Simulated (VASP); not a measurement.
OSZICAR of a VASP run on ZrS₂ (1T layered):

OSZICAR:
```
...
DAV:   3    -0.214295031229E+02    0.10944E-04   -0.39420E-05  1664   0.463E-02    0.118E-02
DAV:   4    -0.214295044997E+02   -0.13768E-05   -0.28603E-06  1216   0.109E-02    0.719E-03
DAV:   5    -0.214295055600E+02   -0.10603E-05   -0.13388E-06   792   0.671E-03    0.400E-03
DAV:   6    -0.214295064555E+02   -0.89541E-06   -0.71947E-07   632   0.538E-03
  16 F= -.21429506E+02 E0= -.21429506E+02  d E =-.739520E-04
       N       E                     dE             d eps       ncg     rms          rms(c)
DAV:   1    -0.214295927587E+02   -0.87199E-04   -0.29767E-03  1120   0.432E-01    0.545E-02
DAV:   2    -0.214295424877E+02    0.50271E-04   -0.22800E-04  1248   0.120E-01    0.266E-02
DAV:   3    -0.214295331407E+02    0.93470E-05   -0.25396E-05  1552   0.332E-02    0.119E-02
DAV:   4    -0.214295313967E+02    0.17439E-05   -0.81312E-06  1520   0.165E-02    0.648E-03
DAV:   5    -0.214295307469E+02    0.64986E-06   -0.97191E-07   736   0.615E-03
  17 F= -.21429531E+02 E0= -.21429531E+02  d E =-.242914E-04
       N       E                     dE             d eps       ncg     rms          rms(c)
DAV:   1    -0.214301257051E+02   -0.59431E-03   -0.26583E-02  1120   0.130E+00    0.163E-01
DAV:   2    -0.214296745585E+02    0.45115E-03   -0.19909E-03  1248   0.355E-01    0.783E-02
DAV:   3    -0.214295873699E+02    0.87189E-04   -0.22457E-04  1568   0.983E-02    0.352E-02
DAV:   4    -0.214295748259E+02    0.12544E-04   -0.73400E-05  1704   0.495E-02    0.193E-02
DAV:   5    -0.214295743519E+02    0.47404E-06   -0.11400E-05  1784   0.184E-02    0.104E-02
DAV:   6    -0.214295734978E+02    0.85405E-06   -0.38743E-06  1144   0.132E-02
  18 F= -.21429573E+02 E0= -.21429573E+02  d E =-.670423E-04
       N       E                     dE             d eps       ncg     rms          rms(c)
DAV:   1    -0.214317353646E+02   -0.21610E-02   -0.10570E-01  1120   0.258E+00    0.325E-01
DAV:   2    -0.214299335404E+02    0.18018E-02   -0.80104E-03  1248   0.711E-01    0.156E-01
DAV:   3    -0.214295829810E+02    0.35056E-03   -0.87891E-04  1568   0.195E-01    0.703E-02
DAV:   4    -0.214295336738E+02    0.49307E-04   -0.29617E-04  1688   0.995E-02    0.385E-02
DAV:   5    -0.214295366652E+02   -0.29914E-05   -0.44020E-05  1792   0.359E-02    0.206E-02
DAV:   6    -0.214295363353E+02    0.32990E-06   -0.15651E-05  1504   0.261E-02    0.307E-03
DAV:   7    -0.214295358844E+02    0.45083E-06   -0.21852E-06   952   0.984E-03
  19 F= -.21429536E+02 E0= -.21429536E+02  d E =-.294290E-04
       N       E                     dE             d eps       ncg     rms          rms(c)
DAV:   1    -0.214303385292E+02   -0.80219E-03   -0.36829E-02  1120   0.152E+00    0.192E-01
DAV:   2    -0.214297110984E+02    0.62743E-03   -0.27437E-03  1240   0.418E-01    0.919E-02
DAV:   3    -0.214295834948E+02    0.12760E-03   -0.31711E-04  1576   0.117E-01    0.412E-02
DAV:   4    -0.214295695331E+02    0.13962E-04   -0.96890E-05  1696   0.571E-02    0.228E-02
DAV:   5    -0.214295749762E+02   -0.54431E-05   -0.17153E-05  1776   0.225E-02    0.123E-02
DAV:   6    -0.214295774391E+02   -0.24629E-05   -0.55223E-06  1280   0.156E-02    0.161E-03
DAV:   7    -0.214295777467E+02   -0.30764E-06   -0.66115E-07   608   0.574E-03
  20 F= -.21429578E+02 E0= -.21429578E+02  d E =-.712913E-04
       N       E                     dE             d eps       ncg     rms          rms(c)
DAV:   1    -0.214296087647E+02   -0.31326E-04   -0.14216E-03  1120   0.300E-01    0.375E-02
DAV:   2    -0.214295838357E+02    0.24929E-04   -0.10715E-04  1248   0.822E-02    0.179E-02
DAV:   3    -0.214295785830E+02    0.52527E-05   -0.11980E-05  1576   0.227E-02    0.806E-03
DAV:   4    -0.214295782791E+02    0.30394E-06   -0.37448E-06  1064   0.115E-02
  21 F= -.21429578E+02 E0= -.21429578E+02  d E =-.718236E-04
       N       E                     dE             d eps       ncg     rms          rms(c)
DAV:   1    -0.214296246312E+02   -0.46048E-04   -0.22585E-03  1120   0.378E-01    0.464E-02
DAV:   2    -0.214295852874E+02    0.39344E-04   -0.16407E-04  1264   0.102E-01    0.223E-02
DAV:   3    -0.214295770024E+02    0.82850E-05   -0.20077E-05  1608   0.291E-02    0.103E-02
DAV:   4    -0.214295766406E+02    0.36179E-06   -0.59429E-06  1464   0.142E-02
  22 F= -.21429577E+02 E0= -.21429577E+02  d E =-.701852E-04
       N       E                     dE             d eps       ncg     rms          rms(c)
DAV:   1    -0.214295931868E+02   -0.16184E-04   -0.47587E-04  1120   0.152E-01    0.183E-02
DAV:   2    -0.214295891372E+02    0.40496E-05   -0.31582E-05  1248   0.386E-02    0.828E-03
DAV:   3    -0.214295887629E+02    0.37431E-06   -0.15959E-06   800   0.858E-03
  23 F= -.21429589E+02 E0= -.21429589E+02  d E =-.121222E-04
       N       E                     dE             d eps       ncg     rms          rms(c)
DAV:   1    -0.214296617313E+02   -0.72594E-04   -0.39924E-03  1120   0.445E-01    0.525E-02
DAV:   2    -0.214296229351E+02    0.38796E-04   -0.24571E-04  1272   0.109E-01    0.249E-02
DAV:   3    -0.214296169554E+02    0.59797E-05   -0.16109E-05  1512   0.252E-02    0.137E-02
DAV:   4    -0.214296147795E+02    0.21759E-05   -0.75081E-06  1328   0.170E-02    0.402E-03
DAV:   5    -0.214296144651E+02    0.31444E-06   -0.67893E-07   560   0.526E-03
  24 F= -.21429614E+02 E0= -.21429614E+02  d E =-.378244E-04
       N       E                     dE             d eps       ncg     rms          rms(c)
DAV:   1    -0.214298270745E+02   -0.21229E-03   -0.16233E-02  1120   0.896E-01    0.106E-01
DAV:   2    -0.214296766400E+02    0.15043E-03   -0.97323E-04  1264   0.217E-01    0.495E-02
DAV:   3    -0.214296519868E+02    0.24653E-04   -0.64091E-05  1520   0.500E-02    0.276E-02
DAV:   4    -0.214296437651E+02    0.82217E-05   -0.30627E-05  1376   0.341E-02    0.784E-03
DAV:   5    -0.214296430410E+02    0.72413E-06   -0.30391E-06  1096   0.104E-02
  25 F= -.21429643E+02 E0= -.21429643E+02  d E =-.664003E-04
       N       E                     dE             d eps       ncg     rms          rms(c)
DAV:   1    -0.214296767161E+02   -0.32951E-04   -0.28229E-03  1120   0.374E-01    0.445E-02
DAV:   2    -0.214296514756E+02    0.25241E-04   -0.16515E-04  1248   0.893E-02    0.205E-02
DAV:   3    -0.214296473822E+02    0.40934E-05   -0.11461E-05  1520   0.209E-02    0.115E-02
DAV:   4    -0.214296459305E+02    0.14517E-05   -0.53935E-06  1216   0.143E-02    0.330E-03
DAV:   5    -0.214296456929E+02    0.23756E-06   -0.47242E-07   584   0.441E-03
  26 F= -.21429646E+02 E0= -.21429646E+02  d E =-.690523E-04
       N       E                     dE             d eps       ncg     rms          rms(c)
DAV:   1    -0.214297228685E+02   -0.76938E-04   -0.41401E-03  1120   0.474E-01    0.601E-02
DAV:   2    -0.214296772945E+02    0.45574E-04   -0.27787E-04  1224   0.134E-01    0.294E-02
DAV:   3    -0.214296680326E+02    0.92619E-05   -0.24000E-05  1632   0.327E-02    0.158E-02
DAV:   4    -0.214296658582E+02    0.21744E-05   -0.10532E-05  1632   0.187E-02    0.705E-03
DAV:   5    -0.214296652585E+02    0.59973E-06   -0.12468E-06   760   0.720E-03
  27 F= -.21429665E+02 E0= -.21429665E+02  d E =-.195655E-04
       N       E                     dE             d eps       ncg     rms          rms(c)
DAV:   1    -0.214302473394E+02   -0.58148E-03   -0.37209E-02  1120   0.142E+00    0.181E-01
DAV:   2    -0.214298257781E+02    0.42156E-03   -0.25323E-03  1240   0.405E-01    0.888E-02
DAV:   3    -0.214297364125E+02    0.89366E-04   -0.21482E-04  1624   0.979E-02    0.475E-02
DAV:   4    -0.214297186720E+02    0.17740E-04   -0.95813E-05  1712   0.563E-02    0.211E-02
DAV:   5    -0.214297185606E+02    0.11139E-06   -0.14453E-05  1792   0.214E-02    0.131E-02
DAV:   6    -0.214297178740E+02    0.68664E-06   -0.26714E-06  1072   0.118E-02
  28 F= -.21429718E+02 E0= -.21429718E+02  d E =-.721810E-04
       N       E                     dE             d eps       ncg     rms          rms(c)
DAV:   1    -0.214318985502E+02   -0.21800E-02   -0.14844E-01  1120   0.284E+00    0.364E-01
DAV:   2    -0.214302141118E+02    0.16844E-02   -0.10194E-02  1240   0.812E-01    0.178E-01
DAV:   3    -0.214298531061E+02    0.36101E-03   -0.84206E-04  1632   0.194E-01    0.960E-02
DAV:   4    -0.214297817699E+02    0.71336E-04   -0.39054E-04  1712   0.114E-01    0.420E-02
DAV:   5    -0.214297862978E+02   -0.45279E-05   -0.56425E-05  1792   0.422E-02    0.261E-02
DAV:   6    -0.214297871921E+02   -0.89432E-06   -0.11479E-05  1720   0.234E-02    0.344E-03
DAV:   7    -0.214297866279E+02    0.56425E-06   -0.23856E-06   976   0.888E-03
  29 F= -.21429787E+02 E0= -.21429787E+02  d E =-.140935E-03
       N       E                     dE             d eps       ncg     rms          rms(c)
DAV:   1    -0.214381729111E+02   -0.83857E-02   -0.59199E-01  1120   0.566E+00    0.735E-01
DAV:   2    -0.214315166566E+02    0.66563E-02   -0.40852E-02  1240   0.163E+00    0.360E-01
DAV:   3    -0.214300683030E+02    0.14484E-02   -0.32411E-03  1624   0.382E-01    0.196E-01
DAV:   4    -0.214297656102E+02    0.30269E-03   -0.16389E-03  1712   0.233E-01    0.837E-02
DAV:   5    -0.214297936724E+02   -0.28062E-04   -0.21374E-04  1816   0.817E-02    0.517E-02
DAV:   6    -0.214298045539E+02   -0.10882E-04   -0.44286E-05  1712   0.460E-02    0.674E-03
DAV:   7    -0.214298038244E+02    0.72950E-06   -0.11017E-05  1792   0.182E-02    0.431E-03
DAV:   8    -0.214298038628E+02   -0.38378E-07   -0.51453E-07   656   0.620E-03
  30 F= -.21429804E+02 E0= -.21429804E+02  d E =-.158170E-03
```

Task: Which electronic solver shows in the log?

Result: It is blocked Davidson (ALGO = Normal, or the opening steps of other solvers). The INCAR had ALGO = Normal.

Task: Can the final energy be trusted as converged?

Result: The run converged. It stopped with EDIFF = 1E-6, NELM = 100, NSW = 60 and EDIFFG = -0.01 after 30 ionic steps (PBE GGA, plane waves, VASP's PBE PAW potentials (set 64)). Energy and stress use the plane-wave basis of the starting cell. Without a dispersion term in the relaxation, distances and binding between the weakly bound layers, chains or molecules are unreliable, and so is what depends on them.

The compound is ZrS2 in the 1T layered structure. This run relaxes it. Symmetry was kept, so distortions that lower it aren't found.
